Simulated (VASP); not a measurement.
# MgWSe2O in VASP: single point with PBEsol

Aim: the single point of MgWSe2O with PBEsol.

Everything below comes from runs of VASP 6.6.1. Logs are shortened: lines on timing, memory, paths and dates and some standing lists are left out, and cuts for length are marked.

## (1) The cell of the first run

The cell holds a slab with vacuum, 5 atoms: a = 3.257 Å, b = 3.257 Å, c = 35.800 Å, α = 90.00°, β = 90.00°, γ = 120.00°.

## (2) Single point, PBEsol

INCAR reads:

```
SYSTEM = MgWSe2O
PREC = Accurate ; ENCUT = 520
EDIFF = 1E-6 ; ISMEAR = 0
SIGMA = 0.01 ; LREAL = .FALSE.
LASPH = .TRUE. ; NELM = 80
ALGO = Normal ; ISIF = 2
LWAVE = .FALSE. ; LCHARG = .FALSE.
LDIPOL = .TRUE. ; IDIPOL = 3
DIPOL = 0.5 0.5 0.510 ; GGA = PS
NBANDS = 25 ; LUSENCCL = .FALSE.
```

KPOINTS reads:

```
regular mesh
0
G
  6 6 1
  0 0 0
```

POSCAR reads:

```
MgWSe2O
1.0
    3.2572298394      0.0000000000      0.0000000000
   -1.6286149197      2.8208437869      0.0000000000
    0.0000000000      0.0000000000     35.8000000000
W Se Mg O
1 2 1 1
Direct
    0.3333333333      0.6666666667      0.4584223047
    0.6666666667      0.3333333333      0.5050508680
    0.6666666667      0.3333333333      0.4116829868
    0.6666666667      0.3333333333      0.5875681297
    0.3333333333      0.6666666667      0.5883170132
```

Potentials or basis: VASP PAW PBE potentials, release 64 (W_sv, Se, Mg, O).

Command:

```
> cat potpaw_PBE.64/W_sv/POTCAR potpaw_PBE.64/Se/POTCAR potpaw_PBE.64/Mg/POTCAR potpaw_PBE.64/O/POTCAR > POTCAR
> mpirun -np 1 vasp_std > vasp.out
```

OUTCAR:

```text
SYSTEM = MgWSe2O
   PREC = Accurate
   ENCUT = 520
   EDIFF = 1E-6
   ISMEAR = 0
   LREAL = .FALSE.
   LASPH = .TRUE.
   NELM = 80
   ISIF = 2
   GGA = PS

 ion  position               nearest neighbor table
   1  0.333  0.667  0.458-   2 2.51   2 2.51   2 2.51   3 2.52   3 2.52   3 2.52
   2  0.667  0.333  0.505-   1 2.51   1 2.51   1 2.51   4 2.95
   3  0.667  0.333  0.412-   1 2.52   1 2.52   1 2.52
   4  0.667  0.333  0.588-   5 1.88   5 1.88   5 1.88   2 2.95
   5  0.333  0.667  0.588-   4 1.88   4 1.88   4 1.88

  LATTYP: Found a hexagonal cell.
 ALAT       =     3.2572298394
 C/A-ratio  =    10.9909345564

  Lattice vectors:

 A1 = (   3.2572298394,   0.0000000000,   0.0000000000)
 A2 = (  -1.6286149197,   2.8208437869,   0.0000000000)
 A3 = (   0.0000000000,   0.0000000000,  35.8000000000)

Analysis of symmetry for initial positions (statically):
=====================================================================
 Subroutine PRICEL returns:
 Original cell was already a primitive cell.

 Routine SETGRP: Setting up the symmetry group for a
 hexagonal supercell.

 Subroutine GETGRP returns: Found  6 space group operations
 (whereof  6 operations were pure point group operations)
 out of a pool of 24 trial point group operations.

The static configuration has the point symmetry C_3v.

Analysis of symmetry for dynamics (positions and initial velocities):
=====================================================================
 Subroutine PRICEL returns:
 Original cell was already a primitive cell.

 Routine SETGRP: Setting up the symmetry group for a
 hexagonal supercell.

 Subroutine GETGRP returns: Found  6 space group operations
 (whereof  6 operations were pure point group operations)
 out of a pool of 24 trial point group operations.

The dynamic configuration has the point symmetry C_3v.

 Subroutine INISYM returns: Found  6 space group operations
 (whereof  6 operations are pure point group operations),
 and found     1 'primitive' translations

----------------------------------------------------------------------------------------

                                     Primitive cell

  volume of cell :     328.9353

  direct lattice vectors                    reciprocal lattice vectors
     3.257229839  0.000000000  0.000000000     0.307009345  0.177251928 -0.000000000
    -1.628614920  2.820843787  0.000000000     0.000000000  0.354503856  0.000000000
     0.000000000  0.000000000 35.800000000     0.000000000 -0.000000000  0.027932961

  length of vectors
     3.257229839  3.257229839 35.800000000     0.354503856  0.354503856  0.027932961

  position of ions in fractional coordinates (direct lattice)
     0.333333333  0.666666667  0.458422305
     0.666666667  0.333333333  0.505050868
     0.666666667  0.333333333  0.411682987
     0.666666667  0.333333333  0.587568130
     0.333333333  0.666666667  0.588317013

  ion indices of the primitive-cell ions
   primitive index   ion index
                 1           1
                 2           2
                 3           3
                 4           4
                 5           5

----------------------------------------------------------------------------------------

 KPOINTS: regular mesh

Automatic generation of k-mesh.
 Grid dimensions read from file:
 generate k-points for:    6    6    1

 Generating k-lattice:

  Cartesian coordinates                     Fractional coordinates (reciprocal lattice)
     0.051168224  0.029541988 -0.000000000     0.166666667  0.000000000  0.000000000
     0.000000000  0.059083976  0.000000000     0.000000000  0.166666667  0.000000000
     0.000000000 -0.000000000  0.027932961     0.000000000  0.000000000  1.000000000

  Length of vectors
     0.059083976  0.059083976  0.027932961

  Shift w.r.t. Gamma in fractional coordinates (k-lattice)
     0.000000000  0.000000000  0.000000000

 Subroutine IBZKPT returns following result:
 ===========================================

 Found      7 irreducible k-points:

 Following reciprocal coordinates:
            Coordinates               Weight
  0.000000  0.000000  0.000000      1.000000
  0.166667  0.000000  0.000000      6.000000
  0.333333  0.000000  0.000000      6.000000
  0.500000  0.000000  0.000000      3.000000
  0.166667  0.166667  0.000000      6.000000
  0.333333  0.166667  0.000000     12.000000
  0.333333  0.333333  0.000000      2.000000
   k-points           NKPTS =      7   k-points in BZ     NKDIM =      7   number of bands    NBANDS=     25
   number of dos      NEDOS =    301   number of ions     NIONS =      5
   total plane-waves  NPLWV = 155520
   dimension x,y,z NGX =    24 NGY =   24 NGZ =  270
   dimension x,y,z NGXF=    48 NGYF=   48 NGZF=  540
   ions per type =               1   2   1   1
   NGX,Y,Z   is equivalent  to a cutoff of  12.25, 12.25, 12.54 a.u.
   NGXF,Y,Z  is equivalent  to a cutoff of  24.50, 24.50, 25.08 a.u.
 SYSTEM =  MgWSe2O
   PREC   = accura    normal or accurate (medium, high low for compatibility)
   ISTART =      0    job   : 0-new  1-cont  2-samecut
   ICHARG =      2    charge: 1-file 2-atom 10-const
   ISPIN  =      1    spin polarized calculation?
   LNONCOLLINEAR =      F non collinear calculations
   LSORBIT =      F    spin-orbit coupling
   LASPH  =      T    aspherical Exc in radial PAW
   ENCUT  =  520.0 eV  38.22 Ry    6.18 a.u.   6.06  6.06 66.56*2*pi/ulx,y,z
   NELM   =     80;   NELMIN=  2; NELMDL= -5     # of ELM steps
   EDIFF  = 0.1E-05   stopping-criterion for ELM
   LREAL  =      F    real-space projection
   EDIFFG = 0.1E-04   stopping-criterion for IOM
   NSW    =      0    number of steps for IOM
   IBRION =     -1    ionic relax: 0-MD 1-quasi-New 2-CG
   NFREE  =      0    steps in history (QN), initial steepest desc. (CG)
   ISIF   =      2    stress and relaxation
   ISYM   =      2    0-nonsym 1-usesym 2-fastsym
   POTIM  = 0.5000    time-step for ionic-motion
   TEBEG  =    0.0;   TEEND  =   0.0 temperature during run
   PSTRESS=    0.0 pullay stress
   NELECT =      34.0000    total number of electrons
   NUPDOWN=      -1.0000    fix difference up-down
   EMIN   =  10.00;   EMAX   =-10.00  energy-range for DOS
   EFERMI =   0.00;   METHOD = LEGACY
   ISMEAR =     0;   SIGMA  =   0.01  broadening in eV -4-tet -1-fermi 0-gaus
   EFERMI_NEDOS =   21; number of points for ismear=-14 and -15
   IALGO  =     38    algorithm
   IMIX   =      4    mixing-type and parameters
     AMIX     =   0.40;   BMIX     =  1.00
     AMIX_MAG =   1.60;   BMIX_MAG =  1.00
  volume/ion in A,a.u.               =      65.79       443.95
  Fermi-wavevector in a.u.,A,eV,Ry     =   0.768300  1.451877  8.031319  0.590285
  Thomas-Fermi vector in A             =   1.869043
   LORBIT       =      0    0 simple, 1 ext, 2 COOP (PROOUT), +10 PAW based schemes
   GGA     = PS    functional components
   LHFCALC =     F    Hartree Fock is set to
   AEXX    =    0.0000 exact exchange contribution
   IVDW    =     0    specifies the selected vdW correction
   LEPSILON=     F    determine dielectric tensor
   LRPA    =     F    only Hartree local field effects (RPA)
 non-spin polarized calculation
 Gauss-broadening in eV      SIGMA  =   0.01
  energy-cutoff  :      520.00
  volume of cell :      328.94
 maximum number of plane-waves:      8952
   NGX = 13   NGY = 13   NGZ =133

 dipolmoment           0.000000      0.000000     -0.000027 electrons x Angstroem

 number of electron      34.0000009 magnetization

 dipolmoment           0.000000      0.000000      0.010236 electrons x Angstroem

 Free energy of the ion-electron system (eV)
  ---------------------------------------------------
  ext. energy  EPLUGINS =         0.00000000
  ---------------------------------------------------
  free energy    TOTEN  =       -34.68282953 eV

  energy without entropy =      -34.68282953  energy(sigma->0) =      -34.68282953

 E-fermi :  -2.5684     XC(G=0):  -3.0533

 val. band max:       -2.7407303161   @ k =   0.3333   0.3333   0.0000
 cond. band min:      -1.0147429803   @ k =   0.1667   0.1667   0.0000
 fundamental gap:      1.7259873358
 Fermi energy:        -2.5683777721

 k-point     1 :       0.0000    0.0000    0.0000
  band No.  band energies     occupation
      1     -76.6515      2.00000
      2     -40.9313      2.00000
      3     -40.7681      2.00000
      4     -40.7681      2.00000
      5     -18.5208      2.00000
      6     -17.7088      2.00000
[... 17 lines left out ...]
     24       2.4263      0.00000
     25       2.6646      0.00000

 k-point     2 :       0.1667    0.0000    0.0000
  band No.  band energies     occupation
      1     -76.6484      2.00000
      2     -40.9184      2.00000
      3     -40.8347      2.00000
      4     -40.7837      2.00000
      5     -18.4064      2.00000
      6     -17.2867      2.00000
[... 17 lines left out ...]
     24       3.0091      0.00000
     25       3.2330      0.00000

 k-point     3 :       0.3333    0.0000    0.0000
  band No.  band energies     occupation
      1     -76.6424      2.00000
      2     -40.9654      2.00000
      3     -40.8926      2.00000
      4     -40.8146      2.00000
      5     -18.1718      2.00000
      6     -16.2642      2.00000
[... 17 lines left out ...]
     24       3.9424      0.00000
     25       4.5003      0.00000

 k-point     4 :       0.5000    0.0000    0.0000
  band No.  band energies     occupation
      1     -76.6394      2.00000
      2     -41.0297      2.00000
      3     -40.8797      2.00000
      4     -40.8300      2.00000
      5     -18.0504      2.00000
      6     -15.5947      2.00000
[... 17 lines left out ...]
     24       4.1460      0.00000
     25       4.9934      0.00000

 k-point     5 :       0.1667    0.1667    0.0000
  band No.  band energies     occupation
      1     -76.6439      2.00000
      2     -40.9208      2.00000
      3     -40.8991      2.00000
      4     -40.8194      2.00000
      5     -18.2319      2.00000
      6     -16.5541      2.00000
[... 17 lines left out ...]
     24       4.0519      0.00000
     25       4.2847      0.00000

 k-point     6 :       0.3333    0.1667    0.0000
  band No.  band energies     occupation
      1     -76.6394      2.00000
      2     -40.9970      2.00000
      3     -40.8797      2.00000
      4     -40.8637      2.00000
      5     -18.0527      2.00000
      6     -15.6268      2.00000
[... 17 lines left out ...]
     24       4.7615      0.00000
     25       5.2129      0.00000

 k-point     7 :       0.3333    0.3333    0.0000
  band No.  band energies     occupation
      1     -76.6379      2.00000
      2     -40.9643      2.00000
      3     -40.9371      2.00000
      4     -40.8732      2.00000
      5     -17.9937      2.00000
      6     -15.2854      2.00000
[... 17 lines left out ...]
     24       6.0198      0.00000
     25       6.2851      0.00000

------------------------ aborting loop because EDIFF is reached ----------------------------------------

 vacuum level on the upper side and lower side of the slab       (xc-potential included)         0.092        -0.106

  FORCE on cell =-STRESS in cart. coord.  units (eV):
  Direction    XX          YY          ZZ          XY          YZ          ZX
  --------------------------------------------------------------------------------------
  -------------------------------------------------------------------------------------
  Total        1.4445291      1.4445291      0.8761328      0.0000000      0.0000000      0.0000000
  in kB        7.0360092      7.0360092      4.2674660      0.0000000      0.0000000      0.0000000
  external PRESSURE =       6.1131614 kB  Pullay stress =       0.0000000 kB

 VOLUME and BASIS-vectors are now :
 -----------------------------------------------------------------------------
  energy-cutoff  :      520.00
  volume of cell :      328.94
      direct lattice vectors                 reciprocal lattice vectors
     3.257229839  0.000000000  0.000000000     0.307009345  0.177251928 -0.000000000
    -1.628614920  2.820843787  0.000000000     0.000000000  0.354503856  0.000000000
     0.000000000  0.000000000 35.800000000     0.000000000 -0.000000000  0.027932961

 POSITION                                       TOTAL-FORCE (eV/Angst)
 -----------------------------------------------------------------------------------
     -0.00000      1.88056     16.41152        -0.000000      0.000000     -0.053093
      1.62861      0.94028     18.08082        -0.000000      0.000000      0.088435
      1.62861      0.94028     14.73825        -0.000000      0.000000     -0.146787
      1.62861      0.94028     21.03494         0.000000     -0.000000      0.082343
     -0.00000      1.88056     21.06175        -0.000000      0.000000      0.029102
 -----------------------------------------------------------------------------------
    total drift:                               -0.000002      0.000002     -0.000363

  FREE ENERGIE OF THE ION-ELECTRON SYSTEM (eV)
  ---------------------------------------------------
  free  energy   TOTEN  =       -34.6828295265 eV

  energy  without entropy=      -34.6828295265  energy(sigma->0) =      -34.68282953

 vacuum level on the upper side and lower side of the slab         2.596         2.394
```

Run time: 22 s. Hardware: 1 × NVIDIA H100 80GB with 1 thread of Intel Xeon Platinum 8481C at 2.70GHz (Sapphire Rapids), shared host; peak memory 1.4 GiB.

Results:

* Free energy: -34.6828 eV
* Largest force: 0.147 eV/Å
* Band gap on the k mesh: 1.73 eV, indirect (least direct gap 1.73 eV)

Forces on the atoms (eV/Å):
```
W    0.000  0.000 -0.053
Se   0.000  0.000  0.088
Se   0.000  0.000 -0.147
Mg   0.000  0.000  0.082
O    0.000  0.000  0.029
```

Caveat: the PAW data sets were made with another functional, which shifts forces and pressure a little; spin-orbit coupling is left out, which moves the levels of the heavy elements.
